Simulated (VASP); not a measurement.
Calculation: PBE GGA, VASP's PBE PAW potentials (set 64) (plane waves; VASP).

VASP ran on this input.

### KPOINTS
```
Automatic mesh
0
Gamma
14 14 7
0 0 0
```

### INCAR
```
# general
SYSTEM =Zn
PREC   =Accurate
ENCUT  =400   # plane-wave cut-off (eV)
LREAL  =.False.
LASPH  =.True.   # aspherical one-centre terms

# electronic loop
EDIFF  =1E-6   # SCF stop (eV)
NELM   =100
ALGO   =Normal   # blocked Davidson
LMAXMIX=4   # l cut-off of mixed one-centre charges

# smearing
ISMEAR =1   # Methfessel-Paxton
SIGMA  =0.1   # width (eV)

# functional
GGA    =PE

# ions
ISIF   =2

# output
LWAVE  =.False.
LCHARG =.False.
```

**POSCAR**
```
Zn
5.0577230
  0.2607177182  -0.4556595923   0.0000000000
  0.2607177182   0.4556595923   0.0000000000
  0.0000000000   0.0000000000   1.0000000000
Zn
2
Direct
  0.3333330000   0.6666670000   0.2500000000
  0.6906460000   0.3573120000   0.7500000000
```

POTCAR, in this order: Zn (PBE.64 set). Program: vasp_std.

Q: Estimate the energy per atom (σ→0), band gap (on the k-mesh).

A: 
| Quantity | Value |
|---|---|
| energy per atom (σ→0) | -1.099 eV/atom |
| band gap (on the k-mesh) | none (metal, semimetal or under 0.01 eV) |

### OSZICAR
```
...
DAV:   5    -0.240460221591E+01   -0.96375E-05   -0.96371E-05 16016   0.953E-02    0.395E+00
DAV:   6    -0.221153007154E+01    0.19307E+00   -0.96081E-01 13080   0.217E+01    0.297E+00
DAV:   7    -0.220256907208E+01    0.89610E-02   -0.29083E-02 16216   0.316E+00    0.153E+00
DAV:   8    -0.219811199254E+01    0.44571E-02   -0.18653E-03 16880   0.729E-01    0.480E-02
DAV:   9    -0.219812122180E+01   -0.92293E-05   -0.29508E-04 17704   0.256E-01    0.336E-02
DAV:  10    -0.219812372742E+01   -0.25056E-05   -0.28107E-05 13872   0.766E-02    0.269E-03
DAV:  11    -0.219812354834E+01    0.17909E-06   -0.14931E-07  8760   0.384E-03
   1 F= -.21981235E+01 E0= -.21978939E+01  d E =-.688852E-03
```

The compound is Zn in the hcp structure. The cell was not relaxed at this level, atoms are displaced from their ideal sites.
